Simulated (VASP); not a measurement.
Here is the system:

```yaml
crystal:
  lattice:
    - [1.93632, -3.35380, 0.00000]
    - [1.93632, 3.35380, 0.00000]
    - [0.00000, 0.00000, 6.89552]
  atoms:
    - { symbol: Sn, position: [0.00000, 0.00000, 0.00000] }
    - { symbol: Se, position: [0.33333, 0.66667, 0.24582] }
    - { symbol: Se, position: [0.66667, 0.33333, 0.76868] }
```

Calculation: PBE GGA, VASP's PBE PAW potentials (set 64) (plane waves; VASP 6.6.1). Settings: 480 eV cut-off, 6×6×4 Γ-centred mesh, Gaussian smearing of 0.050 eV, potentials Sn_d Se.

Without a dispersion term in the relaxation, distances and binding between the weakly bound layers, chains or molecules are unreliable, and so is what depends on them.

Question: Estimate the energy per atom (σ→0), pressure, largest force.

Answer: 
- energy per atom (σ→0) = -3.941 eV/atom
- pressure = -1.28 GPa
- largest force = 0.01493 Ha/bohr

The compound is SnSe2 in the 1T layered structure. This cell was strained or had an atom moved on purpose.
